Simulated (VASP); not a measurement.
# A VASP study of MnS (Alabandite) (AM05 + U): structure first, properties next, part 3 of 10

Aim: relax MnS (Alabandite), then compute properties on the relaxed cell. The start is a cell from a database of measured crystal structures.

VASP 6.6.1, plane waves and PAW; the level of theory is named at each step.

So far, gap on the k-mesh (eV): step 2 (magnetic order: ferromagnetic) 1.01; step 3 (magnetic order: antiferromagnetic, q = (0, 0, 1/2)) 2.51.

### 4. Magnetic order: antiferromagnetic, q = (1/2, 1/2, 0)

Level of this step: AM05, DFT+U (Mn d 5 eV), spin-polarised from an antiferromagnetic start; plane waves and PAW (Mn_pv, S) (VASP).

Next, a pattern with opposite moments, which needs a doubled cell; q is given in the reciprocal vectors of the primitive cell.

File INCAR:

```
SYSTEM = MnS
PREC = Accurate
ENCUT = 400
EDIFF = 1E-06
NELM = 100
ISMEAR = 0
SIGMA = 0.05
LREAL = .FALSE.
ALGO = Normal
GGA = AM
NBANDS = 27
ISPIN = 2
MAGMOM = 4 -4 0 0
LDAU = .TRUE.
LDAUTYPE = 2
LDAUL = 2 -1
LDAUU = 5 0
LDAUJ = 0 0
LDAUPRINT = 1
LASPH = .TRUE.
LMAXMIX = 4
LORBIT = 11
LWAVE = .FALSE.
LCHARG = .FALSE.
KPAR = 4
ISIF = 2
```

File POSCAR:

```
MnS
1.0
    0.0000000000      5.2236000000      5.2236000000
    2.6118000000      2.6118000000      5.2236000000
    2.6118000000      2.6118000000      0.0000000000
Mn S
2 2
Direct
    0.0000000000      0.0000000000      0.0000000000
    0.5000000000      0.0000000000      0.0000000000
    0.0000000000      0.5000000000      0.5000000000
    0.5000000000      0.5000000000      0.5000000000
```

File KPOINTS:

```
Automatic mesh
0
Gamma
7 7 7
0 0 0
```

The projector-augmented-wave data sets are Mn_pv and S (PBE family, release 64).

Launch:

```sh
> mpirun -np 4 vasp_std
```

The log of the run:

```text
[... set-up lines as in an earlier step ...]
 entering main loop
       N       E                     dE             d eps       ncg     rms          rms(c)
DAV:   1     0.335868806445E+03    0.33587E+03   -0.18580E+04  4824   0.126E+03
DAV:   2     0.185942124058E+01   -0.33401E+03   -0.32244E+03  4413   0.375E+02
DAV:   3    -0.230072570161E+02   -0.24867E+02   -0.24418E+02  5162   0.106E+02
DAV:   4    -0.236972942432E+02   -0.69004E+00   -0.68779E+00  4973   0.173E+01
DAV:   5    -0.237092754150E+02   -0.11981E-01   -0.11978E-01  5110   0.262E+00    0.163E+01
DAV:   6    -0.248429574202E+02   -0.11337E+01   -0.20468E+01  4440   0.461E+01    0.171E+01
DAV:   7    -0.258621799287E+02   -0.10192E+01   -0.31709E+00  4774   0.137E+01    0.960E+00
DAV:   8    -0.258528524432E+02    0.93275E-02   -0.30059E-01  4927   0.427E+00    0.567E+00
DAV:   9    -0.259014042650E+02   -0.48552E-01   -0.45797E-02  4782   0.262E+00    0.503E-01
DAV:  10    -0.259022100946E+02   -0.80583E-03   -0.14890E-02  5295   0.151E+00    0.319E-01
DAV:  11    -0.259026513766E+02   -0.44128E-03   -0.17113E-03  4650   0.294E-01    0.204E-01
DAV:  12    -0.259027772264E+02   -0.12585E-03   -0.18545E-04  5183   0.118E-01    0.845E-02
DAV:  13    -0.259028028369E+02   -0.25611E-04   -0.24295E-05  4811   0.452E-02    0.266E-02
DAV:  14    -0.259028048099E+02   -0.19731E-05   -0.35668E-06  4472   0.124E-02    0.971E-03
DAV:  15    -0.259028053257E+02   -0.51575E-06   -0.35186E-06  4714   0.124E-02
   1 F= -.25902805E+02 E0= -.25902805E+02  d E =-.151530E-12  mag=    -0.0000
```

The job ended after 68 s (4 MPI ranks of AMD EPYC 7R43, shared host; peak memory 1 GiB; 4.2 min of CPU time).

OUTCAR, selected parts (step 4):

```text
  LATTYP: Found a simple tetragonal cell.
 ALAT       =     3.6936429822
 C/A-ratio  =     1.4142135624

 Subroutine GETGRP returns: Found 16 space group operations
 (whereof 16 operations were pure point group operations)

The static configuration has the point symmetry D_4h.

 Found     40 irreducible k-points:

   k-points           NKPTS =     40   k-points in BZ     NKDIM =     40   number of bands    NBANDS=     27

   dimension x,y,z NGX =    48 NGY =   42 NGZ =   24
   dimension x,y,z NGXF=    96 NGYF=   84 NGZF=   48

   ENCUT  =  400.0 eV  29.40 Ry    5.42 a.u.  12.05 10.43  6.02*2*pi/ulx,y,z

   NELECT =      38.0000    total number of electrons

atom =   1  type =  1  l = 2

 onsite density matrix

spin component  1

  0.9370 -0.0000 -0.0000  0.0000  0.0000
 -0.0000  0.9357  0.0000 -0.0000 -0.0000
 -0.0000  0.0000  0.9579 -0.0000 -0.0000
  0.0000 -0.0000 -0.0000  0.9357 -0.0000
  0.0000 -0.0000 -0.0000 -0.0000  0.9581

spin component  2

  0.0142 -0.0000  0.0000  0.0000 -0.0000
 -0.0000  0.0146 -0.0000 -0.0000  0.0000
  0.0000 -0.0000  0.0688  0.0000  0.0000
  0.0000 -0.0000  0.0000  0.0146 -0.0000
 -0.0000  0.0000  0.0000 -0.0000  0.0709

 occupancies and eigenvectors

  o =  0.0142  v =  0.0000  0.0000  0.0000  0.0000  0.0000  1.0000  0.0000 -0.0000 -0.0000  0.0000      0.0000  0.0000  0.0000  0.0000  0.0000  0.0000  0.0000  0.0000  0.0000  0.0000
  o =  0.0146  v =  0.0000  0.0000  0.0000  0.0000  0.0000  0.0000 -1.0000  0.0000 -0.0069 -0.0000      0.0000  0.0000  0.0000  0.0000  0.0000  0.0000  0.0000  0.0000  0.0000  0.0000
  o =  0.0146  v =  0.0000  0.0000  0.0000  0.0000  0.0000 -0.0000  0.0069 -0.0000 -1.0000 -0.0000      0.0000  0.0000  0.0000  0.0000  0.0000  0.0000  0.0000  0.0000  0.0000  0.0000
  o =  0.0688  v =  0.0000  0.0000  0.0000  0.0000  0.0000 -0.0000 -0.0000 -1.0000 -0.0000  0.0000      0.0000  0.0000  0.0000  0.0000  0.0000  0.0000  0.0000  0.0000  0.0000  0.0000
  o =  0.0709  v =  0.0000  0.0000  0.0000  0.0000  0.0000  0.0000  0.0000 -0.0000 -0.0000 -1.0000      0.0000  0.0000  0.0000  0.0000  0.0000  0.0000  0.0000  0.0000  0.0000  0.0000
  o =  0.9357  v =  0.0000  0.0475  0.0000  0.9989 -0.0000  0.0000  0.0000  0.0000  0.0000  0.0000      0.0000  0.0000  0.0000  0.0000  0.0000  0.0000  0.0000  0.0000  0.0000  0.0000
  o =  0.9357  v =  0.0000 -0.9989  0.0000  0.0475  0.0000  0.0000  0.0000  0.0000  0.0000  0.0000      0.0000  0.0000  0.0000  0.0000  0.0000  0.0000  0.0000  0.0000  0.0000  0.0000
  o =  0.9370  v =  1.0000  0.0000  0.0000  0.0000  0.0000  0.0000  0.0000  0.0000  0.0000  0.0000      0.0000  0.0000  0.0000  0.0000  0.0000  0.0000  0.0000  0.0000  0.0000  0.0000
  o =  0.9579  v =  0.0000  0.0000  1.0000 -0.0000  0.0000  0.0000  0.0000  0.0000  0.0000  0.0000      0.0000  0.0000  0.0000  0.0000  0.0000  0.0000  0.0000  0.0000  0.0000  0.0000
  o =  0.9581  v =  0.0000  0.0000 -0.0000  0.0000  1.0000  0.0000  0.0000  0.0000  0.0000  0.0000      0.0000  0.0000  0.0000  0.0000  0.0000  0.0000  0.0000  0.0000  0.0000  0.0000

atom =   2  type =  1  l = 2

 onsite density matrix

spin component  1

  0.0142  0.0000  0.0000  0.0000  0.0000
  0.0000  0.0146 -0.0000 -0.0000 -0.0000
  0.0000 -0.0000  0.0688  0.0000 -0.0000
  0.0000 -0.0000  0.0000  0.0146 -0.0000
  0.0000 -0.0000 -0.0000 -0.0000  0.0709

spin component  2

  0.9370 -0.0000 -0.0000  0.0000  0.0000
 -0.0000  0.9357  0.0000 -0.0000 -0.0000
 -0.0000  0.0000  0.9579 -0.0000  0.0000
  0.0000 -0.0000 -0.0000  0.9357 -0.0000
  0.0000 -0.0000  0.0000 -0.0000  0.9581

 occupancies and eigenvectors

  o =  0.0142  v =  1.0000 -0.0000 -0.0000 -0.0000 -0.0000  0.0000  0.0000  0.0000  0.0000  0.0000      0.0000  0.0000  0.0000  0.0000  0.0000  0.0000  0.0000  0.0000  0.0000  0.0000
  o =  0.0146  v = -0.0000 -1.0000  0.0000 -0.0041  0.0000  0.0000  0.0000  0.0000  0.0000  0.0000      0.0000  0.0000  0.0000  0.0000  0.0000  0.0000  0.0000  0.0000  0.0000  0.0000
  o =  0.0146  v =  0.0000 -0.0041 -0.0000  1.0000  0.0000  0.0000  0.0000  0.0000  0.0000  0.0000      0.0000  0.0000  0.0000  0.0000  0.0000  0.0000  0.0000  0.0000  0.0000  0.0000
  o =  0.0688  v =  0.0000  0.0000  1.0000  0.0000  0.0000  0.0000  0.0000  0.0000  0.0000  0.0000      0.0000  0.0000  0.0000  0.0000  0.0000  0.0000  0.0000  0.0000  0.0000  0.0000
  o =  0.0709  v = -0.0000  0.0000  0.0000  0.0000 -1.0000  0.0000  0.0000  0.0000  0.0000  0.0000      0.0000  0.0000  0.0000  0.0000  0.0000  0.0000  0.0000  0.0000  0.0000  0.0000
  o =  0.9357  v =  0.0000  0.0000  0.0000  0.0000  0.0000  0.0000  0.1135  0.0000  0.9935  0.0000      0.0000  0.0000  0.0000  0.0000  0.0000  0.0000  0.0000  0.0000  0.0000  0.0000
  o =  0.9357  v =  0.0000  0.0000  0.0000  0.0000  0.0000  0.0000 -0.9935  0.0000  0.1135 -0.0000      0.0000  0.0000  0.0000  0.0000  0.0000  0.0000  0.0000  0.0000  0.0000  0.0000
  o =  0.9370  v =  0.0000  0.0000  0.0000  0.0000  0.0000  1.0000  0.0000  0.0000  0.0000  0.0000      0.0000  0.0000  0.0000  0.0000  0.0000  0.0000  0.0000  0.0000  0.0000  0.0000
  o =  0.9579  v =  0.0000  0.0000  0.0000  0.0000  0.0000  0.0000  0.0000  1.0000 -0.0000 -0.0000      0.0000  0.0000  0.0000  0.0000  0.0000  0.0000  0.0000  0.0000  0.0000  0.0000
  o =  0.9581  v =  0.0000  0.0000  0.0000  0.0000  0.0000  0.0000 -0.0000  0.0000 -0.0000  1.0000      0.0000  0.0000  0.0000  0.0000  0.0000  0.0000  0.0000  0.0000  0.0000  0.0000

 E-fermi :   6.2141

 spin component 1
 k-point     1 :       0.0000    0.0000    0.0000
  band No.  band energies     occupation
    ...
     15       3.3736      1.00000
     16       3.3736      1.00000
     17       4.9903      1.00000
     18       4.9923      1.00000
     19       4.9923      1.00000
     20       7.6450      0.00000
     21       7.6857      0.00000
     22       8.9868      0.00000
     23       9.0136      0.00000
     24       9.3732      0.00000
    ...

 k-point     2 :       0.1429    0.0000    0.0000
  band No.  band energies     occupation
    ...
     15       2.8277      1.00000
     16       3.5829      1.00000
     17       4.1771      1.00000
     18       4.8156      1.00000
     19       5.0471      1.00000
     20       8.0416      0.00000
     21       8.4632      0.00000
     22       9.3233      0.00000
     23       9.4019      0.00000
     24       9.4081      0.00000
    ...

 k-point     3 :       0.2857    0.0000    0.0000
  band No.  band energies     occupation
    ...
     15       2.0738      1.00000
     16       3.1062      1.00000
     17       3.7845      1.00000
     18       4.3332      1.00000
     19       5.4188      1.00000
     20       8.7345      0.00000
     21       9.3037      0.00000
     22       9.4892      0.00000
     23       9.5261      0.00000
     24      10.0094      0.00000
    ...

 k-point     4 :       0.4286    0.0000    0.0000
  band No.  band energies     occupation
    ...
     15       2.4198      1.00000
     16       2.7085      1.00000
     17       3.7533      1.00000
     18       3.7849      1.00000
     19       5.9239      1.00000
     20       9.2900      0.00000
     21       9.5578      0.00000
     22       9.6964      0.00000
     23       9.7424      0.00000
     24      10.8278      0.00000
    ...

  Total       -0.0255162     -0.0255162      0.0276286      0.0000000      0.0000000      0.0000000
  in kB       -0.5736502     -0.5736502      0.6211412      0.0000000      0.0000000      0.0000000
  external PRESSURE =      -0.1753864 kB  Pullay stress =       0.0000000 kB

  energy-cutoff  :      400.00
  volume of cell :       71.27
      direct lattice vectors                 reciprocal lattice vectors
     0.000000000  5.223600000  5.223600000    -0.191438854  0.191438854  0.000000000
     2.611800000  2.611800000  5.223600000     0.191438854 -0.191438854  0.191438854
     2.611800000  2.611800000  0.000000000     0.191438854  0.191438854 -0.191438854

 POSITION                                       TOTAL-FORCE (eV/Angst)
 -----------------------------------------------------------------------------------
      0.00000      0.00000      0.00000         0.000000      0.000000     -0.000000
      0.00000      2.61180      2.61180        -0.000000     -0.000000      0.000000
      2.61180      2.61180      2.61180         0.000000      0.000000     -0.000000
      2.61180      5.22360      5.22360         0.000000      0.000000     -0.000000
 -----------------------------------------------------------------------------------
    total drift:                                0.000000      0.000000      0.000000

  FREE ENERGIE OF THE ION-ELECTRON SYSTEM (eV)
  ---------------------------------------------------
  free  energy   TOTEN  =       -25.9028053257 eV

  energy  without entropy=      -25.9028053257  energy(sigma->0) =      -25.90280533

 total charge
# of ion       s       p       d       tot
------------------------------------------
    1        0.222   6.174   4.890  11.286
    2        0.222   6.174   4.890  11.286
    3        1.313   2.442   0.000   3.755
    4        1.313   2.442   0.000   3.755
--------------------------------------------------
tot          3.069  17.233   9.780  30.082

 magnetization (x)
# of ion       s       p       d       tot
------------------------------------------
    1        0.034   0.034   4.531   4.598
    2       -0.034  -0.034  -4.531  -4.598
    3       -0.005  -0.015   0.000  -0.021
    4        0.005   0.015   0.000   0.021
--------------------------------------------------
tot         -0.000   0.000   0.000  -0.000

[... 6 further parts left out ...]
```

Numbers from this step:

```
SCF cycles                     : 15
irreducible k-points           : 40
symmetry operations            : 16
free energy (TOTEN)            : -25.90 eV
Fermi energy                   : 6.214 eV
pressure                       : -0.01754 GPa
valence top at k               : 0.2857, -0.4286, 0.1429
conduction bottom at k         : 0, 0.4286, 0.4286
least direct gap at k          : 0, 0, 0
gap on the k-mesh              : 1.600 eV
least direct gap on the k-mesh : 2.653 eV
```

Spin moment in the PAW sphere by atom:

| atom | spin moment in the PAW sphere (μB) |
| --- | --- |
| Mn1 | 4.60 |
| Mn2 | -4.60 |
| S3 | -0.02 |
| S4 | 0.02 |

The energy lies -3.1 meV an atom from the first pattern. The run ends antiferromagnetic with a largest moment of 4.60 μB, and the mesh shows a gap of 1.60 eV.

### 5. The orders side by side

This step: collinear orders at AM05, DFT+U (Mn d 5 eV); plane waves and PAW (VASP 6.6.1).

Derived from the runs above.

Patterns, by row:

| start | atoms | energy less that of the first (meV/atom) | largest site moment (μB) | end state |
| --- | --- | --- | --- | --- |
| ferromagnetic | 2 | 0 | 4.62 | ferromagnetic |
| antiferromagnetic, q = (0, 0, 1/2) | 4 | -13.9 | 4.55 | antiferromagnetic |
| antiferromagnetic, q = (1/2, 1/2, 0) | 4 | -3.1 | 4.6 | antiferromagnetic |

The session goes on in the lowest magnetic state found: antiferromagnetic, q = (0, 0, 1/2). The next one lies 10.8 meV an atom higher.

(Continued in part 4 of 10.)

[Lines on the potential files, build, host, timing and source positions are cut from VASP's logs without a mark.]

[Logs are printed without paths, hosts, clocks, repeated set-up lines and the standing remarks that a program may print on its own settings, such as how far it seeks lower states.]

[Hosts, paths, dates, database ids (printed as entryN), source tags and the programs' standing remarks are cut or masked in the printed files.]

[A measured line is paired with the nearest computed mode of its activity, which favours agreement.]

[In band tables of VASP the shares of atoms and orbitals are scaled to a sum of 1 inside the atoms' spheres.]
